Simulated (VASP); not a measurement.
InBiO4:

```
In Bi O
1.0
     5.16227    0.00000    0.00000
    -2.58114    4.47066    0.00000
     0.00000    0.00000    4.07381
In Bi O
1 1 4
Direct
  0.66667 0.33333 0.00000
  0.00000 0.00000 0.00000
  0.33333 0.66667 0.00000
  0.66472 0.83236 0.50000
  0.16764 0.83236 0.50000
  0.16764 0.33528 0.50000
```

The cell was built by a generator and needn't be a form met in nature.

```yaml
Program: VASP 6.6.1
Task: relaxation of cell and atoms
Functional: PBE
Potentials_or_basis: VASP PAW PBE potentials, release 64 (In_d, Bi_d, O)
Cutoff: 520 eV
k_mesh: 3 × 3 × 4
Occupations: gaussian, width 0.15 eV
Spin: no spin polarisation
```

At the start: pressure -6.1 GPa; volume 15.67 Å³/atom.

Where does the relaxation end?

Over 12 steps the energy falls by 346.3 meV/atom and the volume is 14.92 Å³/atom (-4.8 %); space group P-6m2 (No. 187, to 0.05 Å).

Step by step:
| step | energy change (eV) | largest force (eV/Å) | pressure (GPa) | volume (Å³) |
| --- | --- | --- | --- | --- |
| 1 | 0.0000 | 0.4542 | -6.09 | 94.02 |
| 2 | -0.3569 | 0.0575 | 1.22 | 86.07 |
| 3 | -0.3872 | 0.0874 | 3.48 | 83.93 |
| 4 | -0.8571 | 0.3512 | 3.81 | 83.89 |
| 5 | -1.6377 | 0.7767 | 14.07 | 81.38 |
| 6 | -1.8288 | 0.6702 | 7.65 | 82.78 |
| 7 | -1.8594 | 0.6974 | 9.60 | 82.33 |
| 8 | -2.0141 | 0.0577 | 3.79 | 87.05 |
| 9 | -2.0142 | 0.0626 | 3.64 | 87.05 |
| 10 | -2.0682 | 0.0036 | 1.51 | 88.52 |
| 11 | -2.0755 | 0.0610 | -0.41 | 89.96 |
| 12 | -2.0778 | 0.0497 | -0.03 | 89.55 |

Final structure:
```yaml
crystal:
  lattice:
    - [5.72727, 0.00000, 0.00000]
    - [-2.86363, 4.95996, 0.00000]
    - [0.00000, 0.00000, 3.15224]
  atoms:
    - { symbol: In, position: [0.66667, 0.33333, 0.00000] }
    - { symbol: Bi, position: [0.00000, 0.00000, 0.00000] }
    - { symbol: O, position: [0.33333, 0.66667, 0.00000] }
    - { symbol: O, position: [0.67358, 0.83679, 0.50000] }
    - { symbol: O, position: [0.16321, 0.83679, 0.50000] }
    - { symbol: O, position: [0.16321, 0.32642, 0.50000] }
```

Caveat: the k mesh is coarse (spacing up to 0.47 Å⁻¹), so the values aren't converged.

Cost: the PBE cell relaxation behind this (6 atoms in its input) took 1.9 min (wall time) on one MPI rank of Intel Xeon Platinum 8488C (Sapphire Rapids). Launch command: `mpirun -np 1 vasp_std > vasp.out`. The host was shared with other jobs.
